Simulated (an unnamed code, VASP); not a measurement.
## Ta (Ta slab, plane (3, 1, 0)): VASP beside the unnamed code

Aim: how closely do two programs agree when they are given the same cell, functional and k mesh? Of the first pair: The structure shown is the start of the unnamed-code relaxation below; VASP solves that cell, so the two are compared at the walk's first step.

Main program and level: unnamed code; plane waves, with VASP 6.6.1 beside it; PBE.

## 1. Set-up

The cell holds 19 atoms: 19 Ta. Its edges and angles: a = 5.477 Å, b = 3.303 Å, c = 29.799 Å, α = 90.0°, β = 90.0°, γ = 72.5°. Vacuum lies along c.

## 2. The unnamed code: relaxation, PBE

The unnamed code runs on its PAW soft_1 files.

The two programs are compared at the cell with which this relaxation starts, whose forces are those of its first step.

File input.yaml:

```yaml
crystal:
  lattice:
    - [5.4766761838, 0.0, 0.0]
    - [0.9957593061, 3.1488674087, 0.0]
    - [0.0, 0.0, 29.7985010762]
  atoms:
    - { symbol: Ta, position: [0.7999999998, 0.6000000001, 0.1677936748] }
    - { symbol: Ta, position: [0.1999999998, 0.9000000001, 0.2028411146] }
    - { symbol: Ta, position: [0.5999999998, 0.2000000001, 0.2378885543] }
    - { symbol: Ta, position: [0.9999999999, 0.5, 0.2729359941] }
    - { symbol: Ta, position: [0.3999999999, 0.8, 0.3079834338] }
    - { symbol: Ta, position: [0.7999999999, 0.1, 0.3430308735] }
    - { symbol: Ta, position: [0.1999999999, 0.4, 0.3780783133] }
    - { symbol: Ta, position: [0.5999999999, 0.7, 0.413125753] }
    - { symbol: Ta, position: [0.9999999999, 0.0, 0.4481731928] }
    - { symbol: Ta, position: [0.3999999999, 0.3, 0.4832206325] }
    - { symbol: Ta, position: [0.7999999999, 0.6, 0.5182680723] }
    - { symbol: Ta, position: [0.1999999999, 0.9, 0.553315512] }
    - { symbol: Ta, position: [0.5999999999, 0.2, 0.5883629517] }
    - { symbol: Ta, position: [1.0, 0.5, 0.6234103915] }
    - { symbol: Ta, position: [0.4, 0.8, 0.6584578312] }
    - { symbol: Ta, position: [0.8, 0.1, 0.693505271] }
    - { symbol: Ta, position: [0.2, 0.4, 0.7285527107] }
    - { symbol: Ta, position: [0.6, 0.7, 0.7636001505] }
    - { symbol: Ta, position: [0.0, 0.0, 0.7986475902] }
kpoints:
  mp_grid: { grid: [7, 7, 1] }
hamiltonian:
  xc: pbe
  pseudopotentials: { kind: paw, paw: { folder: soft_1 } }
scf:
  occupations: { method: fermi_dirac, width: 0.1 }
relax:
  f_tol: 0.03
  max_steps: 80
  constraints: [{ sites: [0, 1, 2] }]
```

Command:

```sh
dft run input.yaml --threads 4 --pin off --max-ram 15360MiB --backend cpu --events-out ev --progress --plain --runs-dir out
```

Numbers of over 12 decimals in the logs are rounded to 6 here.

The program printed:

```text
Warning: crystal.symmetry: narrowed to the stabiliser of the relax constraints — unitary ops 4 → 2; lowered at sites 0, 1, 2, 16, 17, 18 (the operations that carried what is held of a site onto what its image site leaves free; the constrained walk keeps no symmetry that its constraints do not admit)
Engine: dft, aarch64-unknown-linux-gnu
Pseudopotentials: kind: paw
Pseudopotential: Ta, paw, valence charge 13, recommended cutoff 420 eV (normal), soft_1/Ta.paw
Functional definition: PBE
  parameter kappa = 0.804
  parameter beta = 0.066725
  exchange = pbe_x(kappa = kappa, mu = beta*pi^2/3)
  correlation = pbe_c(beta = beta)
Crystal: 19 atoms, lattice volume = 513.885 Å³
Basis set: ecut = 420 eV, 10051 PW (Γ), exchange–correlation on 80×48×400 points (8 copies of the dense FFT grid, shifted against one another)
Bands: 149, of which v1, the nominal top of the filled ones, is band 124 counted from 1 (123 counted from 0)
Symmetry: 2 space group operations
k-points: 16 of 49 (time reversal used)
Non-local potential: Ta, projectors of the file, l = 0: 3, l = 1: 2, l = 2: 2, l = 3: 1
PAW form: soft (Blöchl's): semilocal exchange-correlation on the pseudo side does not see the compensation charge
PAW one-centre angular grid: Ta, 590 points (default); XC on 64 Gauss nodes
Initial density: superposition of atomic densities (neutral atoms: chi_scale 0, normalization atom)
Initial wavefunctions: pseudopotential atomic-orbital guess
Functional: x = pbe(κ = 0.804, μ = 0.219515), c = pbe(β = 0.066725)
SCF iter   1: F=—  HF=-188737.924590 eV  |F-HF|=—  |Δ(HF+E_count)|=         —  Δρ=5.30e-2  dr2=4.91e2  ethr=3.10e-3  ⟨swp⟩=9.1  Hψ=11044  notcnv=0  defer=14
preconditioner: auto → LDOS  [metal: Δε(μ)=0.038 eV  Ē_g=4.410 eV  σ=0.100 eV  W_gap=0.09  n_scr=114 (ndim 8)  ℏωp=16.0 eV  f_vac=0.270  D(μ)=15.94/eV (n_scr^D=112)  β→1.0]
SCF iter   2: F=—  HF=-188744.321797 eV  |F-HF|=—  |Δ(HF+E_count)|=    6.40e0  Δρ=7.31e-2  dr2=1.43e3  ethr=3.10e-3  ⟨swp⟩=16.4  Hψ=19624  notcnv=0  defer=34  recentre
SCF iter   3: F=—  HF=-188729.536236 eV  |F-HF|=—  |Δ(HF+E_count)|=    1.48e1  Δρ=3.01e-2  dr2=1.72e2  ethr=3.10e-3  ⟨swp⟩=13.6  Hψ=11959  notcnv=0  defer=14
SCF iter   4: F=—  HF=-188726.051825 eV  |F-HF|=—  |Δ(HF+E_count)|=    3.48e0  Δρ=5.54e-3  dr2=1.81e0  ethr=3.10e-3  ⟨swp⟩=7.4  Hψ=5787  notcnv=0  defer=32
SCF iter   5: F=—  HF=-188725.898318 eV  |F-HF|=—  |Δ(HF+E_count)|=   1.54e-1  Δρ=3.12e-3  dr2=1.57e-1  ethr=7.35e-4  ⟨swp⟩=4.0  Hψ=3693  notcnv=0  defer=22
SCF iter   6: F=—  HF=-188725.871983 eV  |F-HF|=—  |Δ(HF+E_count)|=   2.63e-2  Δρ=1.22e-3  dr2=7.06e-2  ethr=6.37e-5  ⟨swp⟩=3.4  Hψ=4113  notcnv=0  defer=19
SCF iter   7: F=—  HF=-188725.868876 eV  |F-HF|=—  |Δ(HF+E_count)|=   3.11e-3  Δρ=4.39e-4  dr2=4.44e-2  ethr=2.86e-5  ⟨swp⟩=2.2  Hψ=3233  notcnv=0  defer=18
SCF iter   8: F=—  HF=-188725.868098 eV  |F-HF|=—  |Δ(HF+E_count)|=   7.78e-4  Δρ=1.80e-4  dr2=6.40e-3  ethr=1.80e-5  ⟨swp⟩=1.2  Hψ=2421  notcnv=0  defer=18
SCF iter   9: F=—  HF=-188725.867788 eV  |F-HF|=—  |Δ(HF+E_count)|=   3.09e-4  Δρ=5.51e-5  dr2=1.14e-4  ethr=2.59e-6  ⟨swp⟩=2.1  Hψ=3026  notcnv=0  defer=18
SCF iter  10: F=—  HF=-188725.868025 eV  |F-HF|=—  |Δ(HF+E_count)|=   2.36e-4  Δρ=1.95e-5  dr2=6.69e-6  ethr=4.63e-8  ⟨swp⟩=3.1  Hψ=4138  notcnv=0  defer=18
SCF iter  11: F=-188725.868027 eV  HF=-188725.868028 eV  |F-HF|=4.64e-7  |Δ(HF+E_count)|=   2.98e-6  Δρ=7.01e-6  dr2=7.53e-7  ethr=2.71e-9  ⟨swp⟩=4.6  Hψ=7054  notcnv=0
SCF 1 converged in 11 iterations: F = -188725.868027 eV  dr2 = 7.53e-7
  greatest PAW one-centre occupation: 0.999 electrons in one spin orbital (limit 2), on the Ta atom at site 15 (counted from 0), in its partial waves of l = 0
relax step   1: F+E_penalty+E_count = -188725.86802736 eV  Δ(F+E_penalty+E_count) = +0.000e0 eV  max|allowed force component| = 1.667e0 eV/Å  Δτ_max = 0.0000 Å  (11 SCF iters, dr2 threshold 2.25e-5 eV, accepted)
[...]
relax step   2: F+E_penalty+E_count = -188726.07222440 eV  Δ(F+E_penalty+E_count) = -2.042e-1 eV  max|allowed force component| = 7.752e-1 eV/Å  Δτ_max = 0.1949 Å  (6 SCF iters, dr2 threshold 1.00e-4 eV, accepted)
[...]
relax step   3: F+E_penalty+E_count = -188726.12675693 eV  Δ(F+E_penalty+E_count) = -5.453e-2 eV  max|allowed force component| = 1.726e-1 eV/Å  Δτ_max = 0.1780 Å  (6 SCF iters, dr2 threshold 3.76e-5 eV, accepted)
[...]
relax step   4: F+E_penalty+E_count = -188726.13239027 eV  Δ(F+E_penalty+E_count) = -5.633e-3 eV  max|allowed force component| = 6.662e-2 eV/Å  Δτ_max = 0.0255 Å  (6 SCF iters, dr2 threshold 1.86e-6 eV, accepted)
[...]
relax step   5: F+E_penalty+E_count = -188726.13369571 eV  Δ(F+E_penalty+E_count) = -1.305e-3 eV  max|allowed force component| = 2.080e-2 eV/Å  Δτ_max = 0.0251 Å  (7 SCF iters, accepted)
SCF converged after 7 iterations
Free energy (F): -188726.133696 eV
Harris-Foulkes:  -188726.133696 eV  (|F-HF|=8.79e-9)
Internal energy: -188725.343789 eV  (E = F + TS)
E sigma→0 (E₀):  -188725.738742 eV
Entropy (-TS):   -0.789907 eV (-41.574 meV/atom)
Fermi energy:    11.216951 eV
--- Per-component energies (eV) ---
  E_band       = -3823.005468
  E_kinetic    = 7458.066089
  E_local      = -181764.195045  (includes V_loc(G=0)·N_el)
  E_nonlocal   = -209.156016
  E_hartree    = 88536.889972
  E_xc         = -6093.124549
  E_vxc        = -4424.855417  (∫ρ·V_xc dr)
  E_paw        = -157786.933219  (= ΣΔE_a)
  E_vpaw       = -1956.661360  (= ΣTr[D̂ρ^β])
  E_aug_tail   = 0.001771  (compensation charges beyond the density's cutoff)
  E_ewald      = 61133.107207
  E_smearing   = -0.789907  (= −TS)
  E_closure    = -0.000000  (closes the sum)
  Σ components = -188726.133696   (vs F -188726.133696, Δ=0.00e0)
--- Forces (eV/Å), atoms counted from 1 ---
  atom   1  Ta    -0.02797231     0.00884562     1.65937490
  atom   2  Ta    -0.47758555     0.15102581    -0.72275865
  atom   3  Ta     0.49563349    -0.15673307    -0.93586264
  atom   4  Ta    -0.00142599     0.00045094    -0.00006297
  atom   5  Ta     0.00176488    -0.00055811     0.00163294
  atom   6  Ta     0.00397760    -0.00125783     0.00563187
  atom   7  Ta    -0.00040321     0.00012751    -0.00171893
  atom   8  Ta     0.00052465    -0.00016591    -0.00350124
  atom   9  Ta    -0.00131805     0.00041680    -0.00219694
  atom  10  Ta     0.00208936    -0.00066071    -0.00104213
  atom  11  Ta    -0.00026795     0.00008473    -0.00031347
  atom  12  Ta    -0.00287222     0.00090828     0.00792519
  atom  13  Ta     0.00718259    -0.00227134    -0.00625841
  atom  14  Ta    -0.00104502     0.00033046    -0.00996915
  atom  15  Ta    -0.00450689     0.00142520     0.00168042
  atom  16  Ta    -0.00583047     0.00184376     0.01309602
  atom  17  Ta    -0.00494760     0.00156457    -0.02079984
  atom  18  Ta     0.01702012    -0.00538223    -0.00265157
  atom  19  Ta    -0.00002634     0.00000833     0.01778034
  max |Σ_I F_I| component: 1.43e-5 eV/Å
--- Relaxed structure (5 steps of the walk, 5 accepted, 0 SCFs on fresh bases) ---
  F+E_penalty+E_count = -188726.13369571 eV   max|allowed force component| = 2.080e-2 eV/Å
  atoms:
    - { symbol: Ta, position: [0.800000, 0.600000, 0.167794] }
    - { symbol: Ta, position: [0.200000, 0.900000, 0.202841] }
    - { symbol: Ta, position: [0.600000, 0.200000, 0.237889] }
    - { symbol: Ta, position: [0.998379, 0.500811, 0.271490] }
    - { symbol: Ta, position: [0.395788, 0.802106, 0.308433] }
    - { symbol: Ta, position: [0.800888, 0.099556, 0.343641] }
    - { symbol: Ta, position: [0.201634, 0.399183, 0.379243] }
    - { symbol: Ta, position: [0.601104, 0.699448, 0.414570] }
    - { symbol: Ta, position: [1.001334, -0.000666757, 0.450014] }
    - { symbol: Ta, position: [0.402123, 0.298938, 0.485539] }
    - { symbol: Ta, position: [0.802786, 0.598607, 0.521089] }
    - { symbol: Ta, position: [0.203840, 0.898080, 0.556578] }
    - { symbol: Ta, position: [0.603125, 0.198438, 0.592082] }
    - { symbol: Ta, position: [1.003375, 0.498313, 0.627248] }
    - { symbol: Ta, position: [0.407273, 0.796364, 0.662360] }
    - { symbol: Ta, position: [0.805632, 0.097184, 0.699983] }
    - { symbol: Ta, position: [0.208113, 0.395943, 0.733614] }
    - { symbol: Ta, position: [0.620851, 0.689575, 0.770194] }
    - { symbol: Ta, position: [0.024663, -0.012331, 0.797193] }
```

Wall time 4.2 min (4 threads of Arm Neoverse V1, shared host); peak memory 2.1 GiB.

(Continued in part 2 of 3.)

[Lines on the potential files, build, host, timing and source positions are cut from VASP's logs without a mark.]

[Logs are printed without paths, hosts, clocks, repeated set-up lines and the standing remarks that a program may print on its own settings, such as how far it seeks lower states.]

[Hosts, paths, dates, database ids (printed as entryN), source tags and the programs' standing remarks are cut or masked in the printed files.]

[VASP runs that did not converge can be left out without a line of their own.]
